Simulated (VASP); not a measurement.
Level of theory: LDA (Ceperley-Alder, Perdew-Zunger), VASP's LDA PAW potentials (set 64) (plane waves; VASP 6.6.1).

VASP input:

POSCAR:
```
MoN
1
    2.8858400000     0.0000000000     0.0000000000
   -1.4429200000     2.4992110000     0.0000000000
    0.0000000000     0.0000000000     2.8560800000
Mo N
1 1
Direct
  0.0000000000   0.0000000000   0.0000000000
  0.6666670000   0.3333330000   0.5000000000
```

### INCAR
```
# general
SYSTEM =MoN
PREC   =Accurate
ENCUT  =520   # plane-wave cut-off (eV)
LREAL  =F
LASPH  =T

# electronic loop
EDIFF  =1E-6
NELM   =100
ALGO   =Normal   # blocked Davidson
LMAXMIX=4

# smearing
ISMEAR =1
SIGMA  =0.1

# ions
IBRION =2
NSW    =60
ISIF   =3
EDIFFG =-0.01   # ionic stop

# output
LWAVE  =F
LCHARG =F
```

**KPOINTS**
```
kpoints
0
Gamma
  13 13 11
```

POTCAR, in this order: Mo_sv N (LDA.64 set). Program: vasp_std.

Output

**OSZICAR**
```
       N       E                     dE             d eps       ncg     rms          rms(c)
DAV:   1     0.142110393029E+03    0.14211E+03   -0.10585E+04  3276   0.146E+03
DAV:   2    -0.202082009548E+02   -0.16232E+03   -0.15926E+03  3861   0.407E+02
DAV:   3    -0.250711844852E+02   -0.48630E+01   -0.47859E+01  3763   0.695E+01
DAV:   4    -0.251138604948E+02   -0.42676E-01   -0.42475E-01  3691   0.593E+00
DAV:   5    -0.251141485204E+02   -0.28803E-03   -0.28802E-03  3636   0.455E-01    0.284E+01
DAV:   6    -0.227738951905E+02    0.23403E+01   -0.14919E+01  3657   0.375E+01    0.669E+00
DAV:   7    -0.223549281410E+02    0.41897E+00   -0.20382E+00  3629   0.139E+01    0.787E+00
DAV:   8    -0.223132751410E+02    0.41653E-01   -0.28967E-01  3371   0.595E+00    0.194E+00
DAV:   9    -0.223052711286E+02    0.80040E-02   -0.19548E-02  3356   0.171E+00    0.237E-01
DAV:  10    -0.223048116109E+02    0.45952E-03   -0.32296E-03  3446   0.634E-01    0.621E-02
DAV:  11    -0.223048139040E+02   -0.22932E-05   -0.14883E-04  3376   0.143E-01    0.610E-02
DAV:  12    -0.223048051233E+02    0.87807E-05   -0.37110E-05  3306   0.654E-02    0.562E-03
DAV:  13    -0.223048051096E+02    0.13718E-07   -0.29717E-07  1713   0.686E-03
   1 F= -.22304805E+02 E0= -.22304740E+02  d E =-.223048E+02
       N       E                     dE             d eps       ncg     rms          rms(c)
DAV:   1    -0.273728701810E+02   -0.50681E+01   -0.15858E+02  3301   0.166E+02    0.463E+01
DAV:   2    -0.225528589039E+02    0.48200E+01   -0.11350E+01  3291   0.476E+01    0.623E+00
DAV:   3    -0.219625389532E+02    0.59032E+00   -0.16788E+00  3616   0.138E+01    0.330E+00
DAV:   4    -0.219436797679E+02    0.18859E-01   -0.16538E-01  3496   0.526E+00    0.404E+00
DAV:   5    -0.219561445739E+02   -0.12465E-01   -0.29367E-02  3701   0.154E+00    0.380E-01
DAV:   6    -0.219560840479E+02    0.60526E-04   -0.23247E-03  3451   0.648E-01    0.772E-02
DAV:   7    -0.219560645580E+02    0.19490E-04   -0.80325E-05  3396   0.101E-01    0.216E-02
DAV:   8    -0.219560633249E+02    0.12330E-05   -0.30010E-06  3520   0.166E-02    0.712E-03
DAV:   9    -0.219560631745E+02    0.15039E-06   -0.40423E-07  1638   0.607E-03
   2 F= -.21956063E+02 E0= -.21956007E+02  d E =0.348742E+00
       N       E                     dE             d eps       ncg     rms          rms(c)
DAV:   1    -0.253444542448E+02   -0.33884E+01   -0.85998E+01  3276   0.129E+02    0.198E+01
DAV:   2    -0.228627915831E+02    0.24817E+01   -0.10652E+01  3291   0.407E+01    0.735E+00
DAV:   3    -0.223917851621E+02    0.47101E+00   -0.15101E+00  3336   0.977E+00    0.492E+00
DAV:   4    -0.223582431215E+02    0.33542E-01   -0.41059E-01  3321   0.792E+00    0.991E-01
DAV:   5    -0.223625559860E+02   -0.43129E-02   -0.11335E-02  3476   0.109E+00    0.538E-01
DAV:   6    -0.223667851879E+02   -0.42292E-02   -0.48153E-03  3731   0.599E-01    0.859E-02
DAV:   7    -0.223667266221E+02    0.58566E-04   -0.21636E-04  3571   0.174E-01    0.175E-02
DAV:   8    -0.223667244055E+02    0.22166E-05   -0.12486E-05  3421   0.311E-02    0.948E-03
DAV:   9    -0.223667241968E+02    0.20872E-06   -0.67128E-07  1673   0.996E-03
   3 F= -.22366724E+02 E0= -.22366661E+02  d E =-.619191E-01
       N       E                     dE             d eps       ncg     rms          rms(c)
DAV:   1    -0.223676089995E+02   -0.88459E-03   -0.21640E-02  3276   0.198E+00    0.391E-01
DAV:   2    -0.223669496977E+02    0.65930E-03   -0.20015E-03  3276   0.588E-01    0.757E-02
DAV:   3    -0.223668643101E+02    0.85388E-04   -0.30228E-04  3436   0.148E-01    0.336E-02
DAV:   4    -0.223668554426E+02    0.88675E-05   -0.64125E-05  3346   0.105E-01    0.290E-02
DAV:   5    -0.223668581879E+02   -0.27452E-05   -0.26723E-06  3314   0.189E-02    0.339E-03
DAV:   6    -0.223668579808E+02    0.20707E-06   -0.12285E-06  1638   0.112E-02
   4 F= -.22366858E+02 E0= -.22366795E+02  d E =-.620529E-01
       N       E                     dE             d eps       ncg     rms          rms(c)
DAV:   1    -0.223670503350E+02   -0.19215E-03   -0.57558E-03  3276   0.102E+00    0.203E-01
DAV:   2    -0.223668753734E+02    0.17496E-03   -0.53138E-04  3276   0.303E-01    0.394E-02
DAV:   3    -0.223668526848E+02    0.22689E-04   -0.80332E-05  3451   0.762E-02    0.176E-02
DAV:   4    -0.223668503265E+02    0.23583E-05   -0.17057E-05  3331   0.542E-02    0.147E-02
DAV:   5    -0.223668510417E+02   -0.71523E-06   -0.65517E-07  1683   0.961E-03
   5 F= -.22366851E+02 E0= -.22366788E+02  d E =-.620459E-01
       N       E                     dE             d eps       ncg     rms          rms(c)
DAV:   1    -0.223770410013E+02   -0.10191E-01   -0.41196E-01  3300   0.763E+00    0.584E-01
DAV:   2    -0.223694787983E+02    0.75622E-02   -0.16964E-02  3481   0.124E+00    0.256E-01
DAV:   3    -0.223676398459E+02    0.18390E-02   -0.63836E-03  3506   0.737E-01    0.140E-01
DAV:   4    -0.223676046515E+02    0.35194E-04   -0.18971E-04  3416   0.154E-01    0.657E-02
DAV:   5    -0.223675974940E+02    0.71575E-05   -0.30716E-05  3616   0.625E-02    0.105E-02
DAV:   6    -0.223675965148E+02    0.97919E-06   -0.29609E-06  2295   0.169E-02
   6 F= -.22367597E+02 E0= -.22367759E+02  d E =-.745473E-03
       N       E                     dE             d eps       ncg     rms          rms(c)
DAV:   1    -0.223685926226E+02   -0.99513E-03   -0.36513E-02  3292   0.227E+00    0.172E-01
DAV:   2    -0.223679322436E+02    0.66038E-03   -0.15048E-03  3486   0.369E-01    0.771E-02
DAV:   3    -0.223677637382E+02    0.16851E-03   -0.61552E-04  3511   0.225E-01    0.395E-02
DAV:   4    -0.223677611783E+02    0.25599E-05   -0.16074E-05  3391   0.456E-02    0.192E-02
DAV:   5    -0.223677605704E+02    0.60794E-06   -0.32775E-06  2741   0.200E-02
   7 F= -.22367761E+02 E0= -.22367859E+02  d E =-.909529E-03
       N       E                     dE             d eps       ncg     rms          rms(c)
DAV:   1    -0.223677626624E+02   -0.14841E-05   -0.11285E-04  3276   0.127E-01    0.100E-02
DAV:   2    -0.223677603859E+02    0.22765E-05   -0.49287E-06  3130   0.213E-02    0.446E-03
DAV:   3    -0.223677598244E+02    0.56150E-06   -0.19894E-06  2013   0.132E-02
   8 F= -.22367760E+02 E0= -.22367854E+02  d E =-.908783E-03
       N       E                     dE             d eps       ncg     rms          rms(c)
DAV:   1    -0.223684274446E+02   -0.66706E-03   -0.20042E-02  3276   0.191E+00    0.375E-01
DAV:   2    -0.223678212112E+02    0.60623E-03   -0.18522E-03  3276   0.565E-01    0.736E-02
DAV:   3    -0.223677425386E+02    0.78673E-04   -0.27912E-04  3441   0.142E-01    0.329E-02
DAV:   4    -0.223677344353E+02    0.81032E-05   -0.59302E-05  3336   0.101E-01    0.273E-02
DAV:   5    -0.223677369350E+02   -0.24996E-05   -0.22921E-06  3237   0.175E-02    0.364E-03
DAV:   6    -0.223677368059E+02    0.12908E-06   -0.11677E-06  1638   0.107E-02
   9 F= -.22367737E+02 E0= -.22367832E+02  d E =0.230185E-04
       N       E                     dE             d eps       ncg     rms          rms(c)
DAV:   1    -0.223680590816E+02   -0.32215E-03   -0.82780E-03  3276   0.123E+00    0.243E-01
DAV:   2    -0.223678073258E+02    0.25176E-03   -0.76271E-04  3276   0.363E-01    0.472E-02
DAV:   3    -0.223677748301E+02    0.32496E-04   -0.11489E-04  3411   0.913E-02    0.206E-02
DAV:   4    -0.223677715099E+02    0.33202E-05   -0.24056E-05  3321   0.644E-02    0.178E-02
DAV:   5    -0.223677725493E+02   -0.10393E-05   -0.98464E-07  1818   0.117E-02    0.204E-03
DAV:   6    -0.223677724729E+02    0.76391E-07   -0.47604E-07  1638   0.718E-03
  10 F= -.22367772E+02 E0= -.22367867E+02  d E =-.126485E-04
```

File OUTCAR:
```
------------------------ aborting loop because EDIFF is reached ----------------------------------------
  FORCE on cell =-STRESS in cart. coord.  units (eV):
  Direction    XX          YY          ZZ          XY          YZ          ZX
  --------------------------------------------------------------------------------------
  Total       -0.0025501     -0.0025501      0.0085557      0.0000000      0.0000000      0.0000000
  in kB       -0.2090089     -0.2090089      0.7012369      0.0000000      0.0000000      0.0000000
  external PRESSURE =       0.0944064 kB  Pullay stress =       0.0000000 kB
  volume of cell :       19.55
      direct lattice vectors                 reciprocal lattice vectors
     2.829966287  0.000000000 -0.000000000     0.353361100  0.204013107 -0.000000000
    -1.414983143  2.450822931  0.000000000    -0.000000000  0.408026213 -0.000000000
     0.000000000  0.000000000  2.818444932     0.000000000 -0.000000000  0.354805584
  FREE ENERGIE OF THE ION-ELECTRON SYSTEM (eV)
  ---------------------------------------------------
  free  energy   TOTEN  =       -22.3677724729 eV

  energy  without entropy=      -22.3680558106  energy(sigma->0) =      -22.36786692

 reached required accuracy - stopping structural energy minimisation
```
(Selected blocks of OUTCAR.)

CONTCAR:
```
MoN
   1.00000000000000
     2.8299662867859183    0.0000000000000000   -0.0000000000000000
    -1.4149831433929592    2.4508229305477558    0.0000000000000000
     0.0000000000000000    0.0000000000000000    2.8184449317789659
  Mo              N
     1     1
Direct
     0.0000000000000000    0.0000000000000000    0.0000000000000000
     0.6666669999999968    0.3333330000000032    0.5000000000000000
```

Energy and stress use the plane-wave basis of the starting cell.

The structure comes from a computed database's MoN entry (P-6m2); how it stands against other phases isn't given here. This run relaxes it. Symmetry was kept, so distortions that lower it aren't found. The electron count is odd and the run is not spin-polarised, which forces a metal.
